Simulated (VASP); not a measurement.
# Mn2NF2 in VASP: single point with PBE+D3(BJ)

Aim: the single point of Mn2NF2 with PBE+D3(BJ).

Program: VASP 6.6.1. These are calculated values, not measurements. Logs are shortened: lines on timing, memory, paths and dates and some standing lists are left out, and cuts for length are marked.

## 1. The cell of the first run

The cell holds a slab with vacuum, 5 atoms: a = 3.014 Å, b = 3.014 Å, c = 34.000 Å, α = 90.00°, β = 90.00°, γ = 120.00°.

## 2. Single point, PBE+D3(BJ), collinear spin, ferromagnetic start

The input, INCAR:

```
PREC = Accurate ; ENCUT = 520
EDIFF = 1E-6 ; ISMEAR = 0
SIGMA = 0.1 ; LREAL = False
LASPH = True ; NELM = 200
ALGO = Normal ; ISIF = 2
LWAVE = False ; LCHARG = True
ISPIN = 2 ; MAGMOM = 3.58 3.58 0 0 0
LORBIT = 11 ; LMAXMIX = 4
LDIPOL = True ; IDIPOL = 3
DIPOL = 0.5 0.5 0.500 ; GGA = PE
IVDW = 12 ; LELF = True
LVHAR = True ; LVACPOTAV = True
NBANDS = 34 ; GGA_COMPAT = False
NELMDL = -8
```

The input, KPOINTS:

```
Automatic mesh
0
Gamma
  12 12 1
```

The input, POSCAR:

```
Mn2NF2
1.0
    3.0141704019      0.0000000000      0.0000000000
   -1.5070852009      2.6103481394      0.0000000000
    0.0000000000      0.0000000000     34.0000000000
Mn N F
2 1 2
Direct
    0.3333333333      0.6666666667      0.5330237370
    0.6666666667      0.3333333333      0.4669762630
    0.0000000000      0.0000000000      0.5000000000
    0.6666666667      0.3333333333      0.5676160056
    0.3333333333      0.6666666667      0.4323839944
```

Potentials or basis: VASP PAW PBE potentials, release 64 (Mn_pv, N, F).

Launch:

```sh
$ cat potpaw_PBE.64/Mn_pv/POTCAR potpaw_PBE.64/N/POTCAR potpaw_PBE.64/F/POTCAR > POTCAR
$ mpirun -np 1 vasp_std > vasp.out
```

OUTCAR:

```text
PREC = Accurate
   ENCUT = 520
   EDIFF = 1E-6
   ISMEAR = 0
   LREAL = False
   LASPH = True
   NELM = 200
   ISIF = 2
   ISPIN = 2
   LORBIT = 11
   GGA = PE
   IVDW = 12
   NELMDL = -8
 IVDW          = 12

 ion  position               nearest neighbor table
   1  0.333  0.667  0.533-   3 2.07   3 2.07   3 2.07   4 2.10   4 2.10   4 2.10   2 2.84   2 2.84
                             2 2.84
   2  0.667  0.333  0.467-   3 2.07   3 2.07   3 2.07   5 2.10   5 2.10   5 2.10   1 2.84   1 2.84
                             1 2.84
   3  0.000  0.000  0.500-   1 2.07   2 2.07   1 2.07   2 2.07   2 2.07   1 2.07
   4  0.667  0.333  0.568-   1 2.10   1 2.10   1 2.10
   5  0.333  0.667  0.432-   2 2.10   2 2.10   2 2.10

  LATTYP: Found a hexagonal cell.
 ALAT       =     3.0141704019
 C/A-ratio  =    11.2800523748

  Lattice vectors:

 A1 = (   3.0141704019,   0.0000000000,   0.0000000000)
 A2 = (  -1.5070852009,   2.6103481394,   0.0000000000)
 A3 = (   0.0000000000,   0.0000000000,  34.0000000000)

Analysis of symmetry for initial positions (statically):
=====================================================================
 Subroutine PRICEL returns:
 Original cell was already a primitive cell.

 Routine SETGRP: Setting up the symmetry group for a
 hexagonal supercell.

 Subroutine GETGRP returns: Found 12 space group operations
 (whereof 12 operations were pure point group operations)
 out of a pool of 24 trial point group operations.

The static configuration has the point symmetry D_3d.

Analysis of symmetry for dynamics (positions and initial velocities):
=====================================================================
 Subroutine PRICEL returns:
 Original cell was already a primitive cell.

 Routine SETGRP: Setting up the symmetry group for a
 hexagonal supercell.

 Subroutine GETGRP returns: Found 12 space group operations
 (whereof 12 operations were pure point group operations)
 out of a pool of 24 trial point group operations.

The dynamic configuration has the point symmetry D_3d.

Analysis of structural, dynamic, and magnetic symmetry:
=====================================================================
 Subroutine PRICEL returns:
 Original cell was already a primitive cell.

 Routine SETGRP: Setting up the symmetry group for a
 hexagonal supercell.

 Subroutine GETGRP returns: Found 12 space group operations
 (whereof 12 operations were pure point group operations)
 out of a pool of 24 trial point group operations.

The overall configuration has the point symmetry D_3d.

 Subroutine INISYM returns: Found 12 space group operations
 (whereof 12 operations are pure point group operations),
 and found     1 'primitive' translations

----------------------------------------------------------------------------------------

                                     Primitive cell

  volume of cell :     267.5132

  direct lattice vectors                    reciprocal lattice vectors
     3.014170402  0.000000000  0.000000000     0.331766246  0.191545332  0.000000000
    -1.507085201  2.610348139  0.000000000     0.000000000  0.383090663  0.000000000
     0.000000000  0.000000000 34.000000000     0.000000000  0.000000000  0.029411765

  length of vectors
     3.014170402  3.014170402 34.000000000     0.383090663  0.383090663  0.029411765

  position of ions in fractional coordinates (direct lattice)
     0.333333333  0.666666667  0.533023737
     0.666666667  0.333333333  0.466976263
     0.000000000  0.000000000  0.500000000
     0.666666667  0.333333333  0.567616006
     0.333333333  0.666666667  0.432383994

  ion indices of the primitive-cell ions
   primitive index   ion index
                 1           1
                 2           2
                 3           3
                 4           4
                 5           5

----------------------------------------------------------------------------------------

 KPOINTS: Automatic mesh

Automatic generation of k-mesh.
 Grid dimensions read from file:
 generate k-points for:   12   12    1
[... 40 lines left out ...]
   k-points           NKPTS =     19   k-points in BZ     NKDIM =     19   number of bands    NBANDS=     34
   number of dos      NEDOS =    301   number of ions     NIONS =      5
   total plane-waves  NPLWV = 147456
   dimension x,y,z NGX =    24 NGY =   24 NGZ =  256
   dimension x,y,z NGXF=    48 NGYF=   48 NGZF=  512
   ions per type =               2   1   2
   NGX,Y,Z   is equivalent  to a cutoff of  13.24, 13.24, 12.52 a.u.
   NGXF,Y,Z  is equivalent  to a cutoff of  26.47, 26.47, 25.03 a.u.
 SYSTEM =  unknown system
   PREC   = accura    normal or accurate (medium, high low for compatibility)
   ISTART =      0    job   : 0-new  1-cont  2-samecut
   ICHARG =      2    charge: 1-file 2-atom 10-const
   ISPIN  =      2    spin polarized calculation?
   LNONCOLLINEAR =      F non collinear calculations
   LSORBIT =      F    spin-orbit coupling
   LASPH  =      T    aspherical Exc in radial PAW
   ENCUT  =  520.0 eV  38.22 Ry    6.18 a.u.   5.60  5.60 63.22*2*pi/ulx,y,z
   NELM   =    200;   NELMIN=  2; NELMDL= -8     # of ELM steps
   EDIFF  = 0.1E-05   stopping-criterion for ELM
   LREAL  =      F    real-space projection
   EDIFFG = 0.1E-04   stopping-criterion for IOM
   NSW    =      0    number of steps for IOM
   IBRION =     -1    ionic relax: 0-MD 1-quasi-New 2-CG
   NFREE  =      0    steps in history (QN), initial steepest desc. (CG)
   ISIF   =      2    stress and relaxation
   ISYM   =      2    0-nonsym 1-usesym 2-fastsym
   POTIM  = 0.5000    time-step for ionic-motion
   TEBEG  =    0.0;   TEEND  =   0.0 temperature during run
   PSTRESS=    0.0 pullay stress
   NELECT =      45.0000    total number of electrons
   NUPDOWN=      -1.0000    fix difference up-down
   EMIN   =  10.00;   EMAX   =-10.00  energy-range for DOS
   EFERMI =   0.00;   METHOD = LEGACY
   ISMEAR =     0;   SIGMA  =   0.10  broadening in eV -4-tet -1-fermi 0-gaus
   EFERMI_NEDOS =   21; number of points for ismear=-14 and -15
   IALGO  =     38    algorithm
   IMIX   =      4    mixing-type and parameters
     AMIX     =   0.40;   BMIX     =  1.00
     AMIX_MAG =   1.60;   BMIX_MAG =  1.00
  volume/ion in A,a.u.               =      53.50       361.05
  Fermi-wavevector in a.u.,A,eV,Ry     =   0.903713  1.707770 11.111844  0.816698
  Thomas-Fermi vector in A             =   2.027072
   LORBIT       =     11    0 simple, 1 ext, 2 COOP (PROOUT), +10 PAW based schemes
   GGA     = PE    functional components
   LHFCALC =     F    Hartree Fock is set to
   AEXX    =    0.0000 exact exchange contribution
   IVDW    =    12    specifies the selected vdW correction
   LEPSILON=     F    determine dielectric tensor
   LRPA    =     F    only Hartree local field effects (RPA)
 spin polarized calculation
 Gauss-broadening in eV      SIGMA  =   0.10
  energy-cutoff  :      520.00
  volume of cell :      267.51
 maximum number of plane-waves:      7276
 NGX is ok and might be reduce to    24
   NGX = 11   NGY = 11   NGZ =127

 dipolmoment           0.000000      0.000000     -0.000000 electrons x Angstroem

 number of electron      45.0000003 magnetization       7.3585593

 dipolmoment           0.000000      0.000000      0.000000 electrons x Angstroem

 Free energy of the ion-electron system (eV)
  ---------------------------------------------------
  ext. energy  EPLUGINS =         0.00000000
  ---------------------------------------------------
  free energy    TOTEN  =       -36.58506083 eV

  energy without entropy =      -36.57351733  energy(sigma->0) =      -36.57928908

 E-fermi :  -3.3894     XC(G=0):  -2.5593

 val. band max:       -3.3970737743   @ k =   0.3333   0.2500   0.0000
 cond. band min:      -3.3820696943   @ k =   0.0833  -0.0000   0.0000
 fundamental gap:      0.0150040799
 Fermi energy:        -3.3894077276

 spin component 1

 k-point     1 :       0.0000    0.0000    0.0000
  band No.  band energies     occupation
      1     -53.9304      1.00000
      2     -53.8554      1.00000
      3     -53.8554      1.00000
      4     -53.8399      1.00000
      5     -53.8399      1.00000
      6     -53.8365      1.00000
[... 692 lines left out ...]
     33       6.6593      0.00000
     34       7.4383      0.00000
 Fermi energy:        -3.3894077276

 spin component 2

 k-point     1 :       0.0000    0.0000    0.0000
  band No.  band energies     occupation
      1     -50.0481      1.00000
      2     -50.0444      1.00000
      3     -50.0444      1.00000
      4     -50.0269      1.00000
      5     -50.0268      1.00000
      6     -49.9347      1.00000
[... 692 lines left out ...]
     33       7.5354      0.00000
     34       7.7993      0.00000

------------------------ aborting loop because EDIFF is reached ----------------------------------------

 vacuum level on the upper side and lower side of the slab       (xc-potential included)        -0.139        -0.139

 Edisp (eV)   -0.61110

 E8    (eV) :    -0.2415

  FORCE on cell =-STRESS in cart. coord.  units (eV):
  Direction    XX          YY          ZZ          XY          YZ          ZX
  --------------------------------------------------------------------------------------
  -------------------------------------------------------------------------------------
  Total       0.21757     0.21757     0.17286     0.00000    -0.00000    -0.00000
  in kB       1.30304     1.30304     1.03526     0.00000    -0.00000    -0.00000
  external pressure =        1.21 kB  Pullay stress =        0.00 kB

 VOLUME and BASIS-vectors are now :
 -----------------------------------------------------------------------------
  energy-cutoff  :      520.00
  volume of cell :      267.51
      direct lattice vectors                 reciprocal lattice vectors
     3.014170402  0.000000000  0.000000000     0.331766246  0.191545332  0.000000000
    -1.507085201  2.610348139  0.000000000     0.000000000  0.383090663  0.000000000
     0.000000000  0.000000000 34.000000000     0.000000000  0.000000000  0.029411765

 POSITION                                       TOTAL-FORCE (eV/Angst)
 -----------------------------------------------------------------------------------
     -0.00000      1.74023     18.12281        -0.000000     -0.000000      0.076646
      1.50709      0.87012     15.87719        -0.000000      0.000000     -0.076646
      0.00000      0.00000     17.00000         0.000000     -0.000000      0.000000
      1.50709      0.87012     19.29894         0.000000      0.000000      0.022147
     -0.00000      1.74023     14.70106         0.000000      0.000000     -0.022147
 -----------------------------------------------------------------------------------
    total drift:                                0.000000      0.000000      0.000000

  FREE ENERGIE OF THE ION-ELECTRON SYSTEM (eV)
  ---------------------------------------------------
  free  energy   TOTEN  =       -37.1961580232 eV

  energy  without entropy=      -37.1846145209  energy(sigma->0) =      -37.19038627

 vacuum level on the upper side and lower side of the slab         2.341         2.341

 total charge

# of ion       s       p       d       tot
------------------------------------------
    1        0.251   6.251   5.017  11.519
    2        0.251   6.251   5.017  11.519
    3        1.257   2.432   0.000   3.690
    4        1.742   4.335   0.000   6.076
    5        1.742   4.335   0.000   6.076
--------------------------------------------------
tot          5.242  23.605  10.034  38.880

 magnetization (x)

# of ion       s       p       d       tot
------------------------------------------
    1        0.029   0.015   3.488   3.532
    2        0.029   0.015   3.488   3.532
    3        0.018  -0.097   0.000  -0.079
    4        0.007   0.079   0.000   0.086
    5        0.007   0.079   0.000   0.086
--------------------------------------------------
tot          0.090   0.092   6.976   7.158
```

Wall time 28 min (1 thread of Intel Xeon 8259CL, shared host); peak memory 0.66 GiB.

Results:

```
Free energy                                           : -37.1962 eV
Largest force                                         : 0.077 eV/Å
Net moment                                            : 7.36 μB per cell
Site moments                                          : Mn +3.53; N -0.08; F +0.09 μB
Valence electrons inside the program's atomic spheres : Mn 11.52; N 3.69; F 6.08
Dispersion energy per atom                            : -0.122 eV
Work function of the upper face                       : 5.73 eV
Work function of the lower face                       : 5.73 eV
```

Forces on the atoms (eV/Å):
```
Mn   0.000  0.000  0.077
Mn   0.000  0.000 -0.077
N    0.000  0.000  0.000
F    0.000  0.000  0.022
F    0.000  0.000 -0.022
```

Levels at points of the mesh, in eV from the Fermi level:
Spin up:
```csv
k point,band 22,band 23,band 24,band 25,band 26,band 27,band 28,band 29,band 30,band 31
"(0.00, 0.00, 0.00)",-2.32,-2.32,-1.68,-1.68,-1.40,1.53,1.53,2.95,4.34,5.47
"(0.50, 0.00, 0.00)",-2.02,-1.95,-1.55,-1.38,-0.69,0.40,1.11,6.50,7.68,9.03
```
Spin down:
| k point | band 16 | band 17 | band 18 | band 19 | band 20 | band 21 | band 22 | band 23 |
| --- | --- | --- | --- | --- | --- | --- | --- | --- |
| (0.00, 0.00, 0.00) | -4.07 | -3.73 | -3.73 | 0.07 | 0.07 | 0.46 | 1.21 | 1.21 |
| (0.50, 0.00, 0.00) | -5.35 | -4.56 | -4.54 | -1.08 | 1.23 | 1.32 | 1.55 | 1.58 |

Caveat: the run started ferromagnetic, and an antiferromagnetic order may lie lower in energy. With open d or f shells a metallic result of PBE can be an artefact of self-interaction; +U or a hybrid may open a gap.
